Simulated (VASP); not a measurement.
VASP runs on Pb (fcc) share one base input (PBE GGA, plane waves, VASP's PBE PAW potentials (set 64)) and change the settings named in each case.

**POSCAR**
```
Pb
1
    0.0000000000     2.4730740000     2.4916500000
    2.4769400000     0.0000000000     2.4916500000
    2.4769400000     2.4730740000     0.0000000000
Pb
1
Direct
  0.0000000000   0.0000000000   0.0000000000
```

INCAR:
```
ENCUT = 400
GGA = PE
LWAVE = F
LREAL = F
ALGO = Normal   # blocked Davidson
LCHARG = F
EDIFF = 1E-6   # SCF stop (eV)
ISIF = 2   # forces and stress, cell fixed
ISMEAR = 1
LMAXMIX = 4   # l cut-off of mixed one-centre charges
NELM = 100   # most electronic steps
LASPH = T   # aspherical one-centre terms
SYSTEM = Pb
PREC = Accurate
SIGMA = 0.1
```

### KPOINTS
```
Automatic mesh
0
Gamma
11 11 11
0 0 0
```

POTCAR, in this order: Pb_d (PBE.64 set). Program: vasp_std.

| change | E(σ→0) (eV/atom) | pressure (GPa) | electronic steps |
|---|---|---|---|
| base run | -3.5584 | 1.85 | 11 |
| EDIFF = 1E-2 | (withheld) | (withheld) | 6 |
| EDIFF = 1E-3 | -3.5584 | 1.32 | 8 |
| EDIFF = 1E-4 | -3.5584 | 1.52 | 8 |
| EDIFF = 1E-5 | -3.5584 | 1.78 | 9 |
| EDIFF = 1E-8 | -3.5584 | 1.86 | 13 |

**Question.** Complete the blanks.

**Answer.** 
- EDIFF = 1E-2, E(σ→0) (eV/atom): -3.5604
- EDIFF = 1E-2, pressure (GPa): -0.04

Unless said otherwise, spin-orbit coupling is left out, though it shifts the bands of the heavy elements here.

Left out are runs that ran out of time, are held back, or changed the cell or the kind of run, fixed moments of cells without a moment, rows past the twelfth, gaps on odd meshes, pressures of charged cells and columns that move by less than the noise.

The compound is Pb in the fcc structure. The cell was not relaxed at this level, it is distorted from the ideal structure.
